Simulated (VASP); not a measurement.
# K2IF (R-3m) in VASP: single point with LDA

Aim: the single point of K2IF with LDA.

Everything below comes from runs of VASP 6.6.1. Logs are shortened: lines on timing, memory, paths and dates and some standing lists are left out, and cuts for length are marked.

### Step 1. Starting point

Symmetry: R-3m, No. 166, trigonal system. Conventional cell: a = 4.163 Å, b = 4.163 Å, c = 21.288 Å, α = 90.00°, β = 90.00°, γ = 120.00°. K (site symmetry 3m) is surrounded by 3 F at 2.72 Å. Around F (site symmetry -3m) lie 6 K at 2.72 Å. I (site symmetry -3m) has 6 K at 3.31 Å as nearest neighbours.

The cell was built by a generator and needn't be a form met in nature.

### Step 2. Single point, LDA

Contents of INCAR:

```
SYSTEM = K2IF
PREC = Accurate ; ENCUT = 520
EDIFF = 1E-6 ; ISMEAR = 0
SIGMA = 0.01 ; LREAL = .False.
LASPH = .True. ; NELM = 80
ALGO = Normal ; ISIF = 2
LWAVE = .False. ; LCHARG = .False.
NBANDS = 24
```

Contents of KPOINTS:

```
regular mesh
0
Gamma
  6 6 6
  0 0 0
```

Contents of POSCAR:

```
K2IF
1.0
    2.0812936972      1.2016354763      7.0960340165
   -2.0812936972      1.2016354763      7.0960340165
    0.0000000000     -2.4032709527      7.0960340165
K F I
2 1 1
Direct
    0.7732460348      0.7732460348      0.7732460348
    0.2267539652      0.2267539652      0.2267539652
    0.5000000000      0.5000000000      0.5000000000
    0.0000000000      0.0000000000      0.0000000000
```

Potentials or basis: VASP PAW LDA potentials, release 64 (K_sv, F, I).

Launch:

```bash
> cat potpaw_LDA.64/K_sv/POTCAR potpaw_LDA.64/F/POTCAR potpaw_LDA.64/I/POTCAR > POTCAR
> mpirun -np 1 vasp_std > vasp.out
```

OUTCAR:

```text
SYSTEM = K2IF
   PREC = Accurate
   ENCUT = 520
   EDIFF = 1E-6
   ISMEAR = 0
   LREAL = .False.
   LASPH = .True.
   NELM = 80
   ISIF = 2

 ion  position               nearest neighbor table
   1  0.773  0.773  0.773-   3 2.72   3 2.72   3 2.72   4 3.31   4 3.31   4 3.31   2 3.51   2 3.51
                             2 3.51
   2  0.227  0.227  0.227-   3 2.72   3 2.72   3 2.72   4 3.31   4 3.31   4 3.31   1 3.51   1 3.51
                             1 3.51
   3  0.500  0.500  0.500-   2 2.72   1 2.72   2 2.72   2 2.72   1 2.72   1 2.72
   4  0.000  0.000  0.000-   1 3.31   1 3.31   2 3.31   2 3.31   1 3.31   2 3.31

  LATTYP: Found a trigonal (rhomboedric) cell.
 ALAT       =     7.4919563557
 COS(alpha) =     0.8456501342

  Lattice vectors:

 A1 = (   2.0812936972,   1.2016354763,   7.0960340165)
 A2 = (  -2.0812936972,   1.2016354763,   7.0960340165)
 A3 = (   0.0000000000,  -2.4032709527,   7.0960340165)

Analysis of symmetry for initial positions (statically):
=====================================================================
 Subroutine PRICEL returns:
 Original cell was already a primitive cell.

 Routine SETGRP: Setting up the symmetry group for a
 trigonal (rhombohedral) supercell.

 Subroutine GETGRP returns: Found 12 space group operations
 (whereof 12 operations were pure point group operations)
 out of a pool of 12 trial point group operations.

The static configuration has the point symmetry D_3d.

Analysis of symmetry for dynamics (positions and initial velocities):
=====================================================================
 Subroutine PRICEL returns:
 Original cell was already a primitive cell.

 Routine SETGRP: Setting up the symmetry group for a
 trigonal (rhombohedral) supercell.

 Subroutine GETGRP returns: Found 12 space group operations
 (whereof 12 operations were pure point group operations)
 out of a pool of 12 trial point group operations.

The dynamic configuration has the point symmetry D_3d.

 Subroutine INISYM returns: Found 12 space group operations
 (whereof 12 operations are pure point group operations),
 and found     1 'primitive' translations

----------------------------------------------------------------------------------------

                                     Primitive cell

  volume of cell :     106.4812

  direct lattice vectors                    reciprocal lattice vectors
     2.081293697  1.201635476  7.096034016     0.240235196  0.138699855  0.046974596
    -2.081293697  1.201635476  7.096034016    -0.240235196  0.138699855  0.046974596
     0.000000000 -2.403270953  7.096034016     0.000000000 -0.277399711  0.046974596

  length of vectors
     7.491956356  7.491956356  7.491956356     0.281348915  0.281348915  0.281348915

  position of ions in fractional coordinates (direct lattice)
     0.773246035  0.773246035  0.773246035
     0.226753965  0.226753965  0.226753965
     0.500000000  0.500000000  0.500000000
     0.000000000  0.000000000  0.000000000

  ion indices of the primitive-cell ions
   primitive index   ion index
                 1           1
                 2           2
                 3           3
                 4           4

----------------------------------------------------------------------------------------

 KPOINTS: regular mesh

Automatic generation of k-mesh.
 Grid dimensions read from file:
 generate k-points for:    6    6    6

 Generating k-lattice:

  Cartesian coordinates                     Fractional coordinates (reciprocal lattice)
     0.040039199  0.023116643  0.007829099     0.166666667  0.000000000  0.000000000
    -0.040039199  0.023116643  0.007829099     0.000000000  0.166666667  0.000000000
     0.000000000 -0.046233285  0.007829099    -0.000000000 -0.000000000  0.166666667

  Length of vectors
     0.046891486  0.046891486  0.046891486

  Shift w.r.t. Gamma in fractional coordinates (k-lattice)
     0.000000000  0.000000000  0.000000000

 Subroutine IBZKPT returns following result:
 ===========================================

 Found     32 irreducible k-points:

 Following reciprocal coordinates:
            Coordinates               Weight
  0.000000  0.000000  0.000000      1.000000
  0.166667  0.000000  0.000000      6.000000
  0.333333  0.000000  0.000000      6.000000
  0.500000  0.000000  0.000000      3.000000
  0.166667  0.166667  0.000000      6.000000
  0.333333  0.166667  0.000000     12.000000
[... 16 lines left out ...]
  0.500000  0.500000  0.166667      6.000000
 -0.333333  0.500000  0.166667     12.000000
 [... further k-points ...]
   k-points           NKPTS =     32   k-points in BZ     NKDIM =     32   number of bands    NBANDS=     24
   number of dos      NEDOS =    301   number of ions     NIONS =      4
   total plane-waves  NPLWV = 175616
   dimension x,y,z NGX =    56 NGY =   56 NGZ =   56
   dimension x,y,z NGXF=   112 NGYF=  112 NGZF=  112
   ions per type =               2   1   1
   NGX,Y,Z   is equivalent  to a cutoff of  12.43, 12.43, 12.43 a.u.
   NGXF,Y,Z  is equivalent  to a cutoff of  24.85, 24.85, 24.85 a.u.
 SYSTEM =  K2IF
   PREC   = accura    normal or accurate (medium, high low for compatibility)
   ISTART =      0    job   : 0-new  1-cont  2-samecut
   ICHARG =      2    charge: 1-file 2-atom 10-const
   ISPIN  =      1    spin polarized calculation?
   LNONCOLLINEAR =      F non collinear calculations
   LSORBIT =      F    spin-orbit coupling
   LASPH  =      T    aspherical Exc in radial PAW
   ENCUT  =  520.0 eV  38.22 Ry    6.18 a.u.  13.93 13.93 13.93*2*pi/ulx,y,z
   NELM   =     80;   NELMIN=  2; NELMDL= -5     # of ELM steps
   EDIFF  = 0.1E-05   stopping-criterion for ELM
   LREAL  =      F    real-space projection
   EDIFFG = 0.1E-04   stopping-criterion for IOM
   NSW    =      0    number of steps for IOM
   IBRION =     -1    ionic relax: 0-MD 1-quasi-New 2-CG
   NFREE  =      0    steps in history (QN), initial steepest desc. (CG)
   ISIF   =      2    stress and relaxation
   ISYM   =      2    0-nonsym 1-usesym 2-fastsym
   POTIM  = 0.5000    time-step for ionic-motion
   TEBEG  =    0.0;   TEEND  =   0.0 temperature during run
   PSTRESS=    0.0 pullay stress
   NELECT =      32.0000    total number of electrons
   NUPDOWN=      -1.0000    fix difference up-down
   EMIN   =  10.00;   EMAX   =-10.00  energy-range for DOS
   EFERMI =   0.00;   METHOD = LEGACY
   ISMEAR =     0;   SIGMA  =   0.01  broadening in eV -4-tet -1-fermi 0-gaus
   EFERMI_NEDOS =   21; number of points for ismear=-14 and -15
   IALGO  =     38    algorithm
   IMIX   =      4    mixing-type and parameters
     AMIX     =   0.40;   BMIX     =  1.00
     AMIX_MAG =   1.60;   BMIX_MAG =  1.00
  volume/ion in A,a.u.               =      26.62       179.64
  Fermi-wavevector in a.u.,A,eV,Ry     =   1.096564  2.072205 16.360348  1.202452
  Thomas-Fermi vector in A             =   2.232908
   LORBIT       =      0    0 simple, 1 ext, 2 COOP (PROOUT), +10 PAW based schemes
   GGA     = CA    functional components
   LHFCALC =     F    Hartree Fock is set to
   AEXX    =    0.0000 exact exchange contribution
   IVDW    =     0    specifies the selected vdW correction
   LEPSILON=     F    determine dielectric tensor
   LRPA    =     F    only Hartree local field effects (RPA)
 non-spin polarized calculation
 Gauss-broadening in eV      SIGMA  =   0.01
  energy-cutoff  :      520.00
  volume of cell :      106.48
 maximum number of plane-waves:      2906
   NGX = 27   NGY = 27   NGZ = 27

 number of electron      32.0000006 magnetization

 Free energy of the ion-electron system (eV)
  ---------------------------------------------------
  ext. energy  EPLUGINS =         0.00000000
  ---------------------------------------------------
  free energy    TOTEN  =       -14.79433077 eV

  energy without entropy =      -14.79433077  energy(sigma->0) =      -14.79433077

 E-fermi :   1.1273     XC(G=0):  -8.8456

 val. band max:        1.0224361726   @ k =   0.0000   0.0000   0.0000
 cond. band min:       3.8341353210   @ k =   0.0000   0.0000   0.0000
 fundamental gap:      2.8116991484
 Fermi energy:         1.1272908443

 k-point     1 :       0.0000    0.0000    0.0000
  band No.  band energies     occupation
      1     -27.8790      2.00000
      2     -27.7844      2.00000
      3     -20.2446      2.00000
      4     -12.0100      2.00000
      5     -11.5510      2.00000
      6     -11.5510      2.00000
[... 16 lines left out ...]
     23       8.6269      0.00000
     24       8.9099      0.00000

 k-point     2 :       0.1667    0.0000    0.0000
  band No.  band energies     occupation
      1     -27.8676      2.00000
      2     -27.7852      2.00000
      3     -20.2527      2.00000
      4     -11.9517      2.00000
      5     -11.6532      2.00000
      6     -11.5842      2.00000
[... 16 lines left out ...]
     23       8.5100      0.00000
     24       8.6975      0.00000

 k-point     3 :       0.3333    0.0000    0.0000
  band No.  band energies     occupation
      1     -27.8415      2.00000
      2     -27.7899      2.00000
      3     -20.2690      2.00000
      4     -11.8202      2.00000
      5     -11.7778      2.00000
      6     -11.6427      2.00000
[... 16 lines left out ...]
     23       9.1034      0.00000
     24       9.2026      0.00000

 k-point     4 :       0.5000    0.0000    0.0000
  band No.  band energies     occupation
      1     -27.8236      2.00000
      2     -27.7972      2.00000
      3     -20.2773      2.00000
      4     -11.8656      2.00000
      5     -11.7380      2.00000
      6     -11.6631      2.00000
[... 16 lines left out ...]
     23       9.8018      0.00000
     24       9.8448      0.00000

 k-point     5 :       0.1667    0.1667    0.0000
  band No.  band energies     occupation
      1     -27.8675      2.00000
      2     -27.7853      2.00000
      3     -20.2527      2.00000
      4     -11.9525      2.00000
      5     -11.6512      2.00000
      6     -11.5857      2.00000
[... 451 lines left out ...]
 k-point    22 :      -0.1667    0.3333    0.1667
  band No.  band energies     occupation
      1     -27.8248      2.00000
      2     -27.7959      2.00000
      3     -20.2771      2.00000
      4     -11.8456      2.00000
      5     -11.8266      2.00000
      6     -11.6461      2.00000
[... 16 lines left out ...]
     23       9.0871      0.00000
     24       9.4214      0.00000

 k-point    23 :       0.5000    0.5000    0.1667
  band No.  band energies     occupation
      1     -27.8411      2.00000
      2     -27.7903      2.00000
      3     -20.2689      2.00000
      4     -11.9244      2.00000
      5     -11.7594      2.00000
      6     -11.6446      2.00000
[... 16 lines left out ...]
     23       9.1124      0.00000
     24       9.1850      0.00000

 k-point    24 :      -0.3333    0.5000    0.1667
  band No.  band energies     occupation
      1     -27.8245      2.00000
      2     -27.7962      2.00000
      3     -20.2771      2.00000
      4     -11.9272      2.00000
      5     -11.8141      2.00000
      6     -11.6363      2.00000
[... 16 lines left out ...]
     23       9.1577      0.00000
     24       9.4610      0.00000

 [... further k-points ...]
[... 5 lines left out ...]
  --------------------------------------------------------------------------------------
  -------------------------------------------------------------------------------------
  Total        0.0634329      0.0634329      0.0685571     -0.0000000     -0.0000000      0.0000000
  in kB        0.9544473      0.9544473      1.0315492     -0.0000000     -0.0000000      0.0000000
  external PRESSURE =       0.9801479 kB  Pullay stress =       0.0000000 kB

 VOLUME and BASIS-vectors are now :
 -----------------------------------------------------------------------------
  energy-cutoff  :      520.00
  volume of cell :      106.48
      direct lattice vectors                 reciprocal lattice vectors
     2.081293697  1.201635476  7.096034016     0.240235196  0.138699855  0.046974596
    -2.081293697  1.201635476  7.096034016    -0.240235196  0.138699855  0.046974596
     0.000000000 -2.403270953  7.096034016     0.000000000 -0.277399711  0.046974596

 POSITION                                       TOTAL-FORCE (eV/Angst)
 -----------------------------------------------------------------------------------
      0.00000     -0.00000     16.46094         0.000000      0.000000     -0.000160
      0.00000     -0.00000      4.82716         0.000000     -0.000000      0.000160
      0.00000     -0.00000     10.64405         0.000000      0.000000     -0.000000
      0.00000      0.00000      0.00000         0.000000     -0.000000     -0.000000
 -----------------------------------------------------------------------------------
    total drift:                                0.000000      0.000000     -0.000000

  FREE ENERGIE OF THE ION-ELECTRON SYSTEM (eV)
  ---------------------------------------------------
  free  energy   TOTEN  =       -14.7943307697 eV

  energy  without entropy=      -14.7943307697  energy(sigma->0) =      -14.79433077
```

It took 99 s on 1 thread of Intel Xeon 6975P-C (Granite Rapids), shared host; peak memory 0.34 GiB.

What came out:

```yaml
Free_energy: -14.7943 eV
Pressure: 0.1 GPa
Band_gap_on_the_k_mesh: 2.81 eV, direct
```

Levels at points of the mesh, in eV from the valence-band top:
| k point | band 12 | band 13 | band 14 | band 15 | band 16 | band 17 | band 18 | band 19 | band 20 | band 21 |
| --- | --- | --- | --- | --- | --- | --- | --- | --- | --- | --- |
| (0.00, 0.00, 0.00) | -3.41 | -3.41 | -1.69 | 0.00 | 0.00 | 2.81 | 5.55 | 5.82 | 6.34 | 6.34 |
| (0.50, 0.00, 0.00) | -3.34 | -3.20 | -2.40 | -1.48 | -0.59 | 4.50 | 5.26 | 5.30 | 6.49 | 6.70 |
| (0.50, 0.50, 0.00) | -3.34 | -3.21 | -2.31 | -1.45 | -0.59 | 4.15 | 5.27 | 5.87 | 6.14 | 7.33 |
| (0.50, 0.50, 0.50) | -3.40 | -3.39 | -2.12 | -0.02 | -0.02 | 4.37 | 4.43 | 5.37 | 6.87 | 6.87 |

Caveat: spin-orbit coupling is left out, which moves the levels of the heavy elements. A k mesh can miss the band edges.
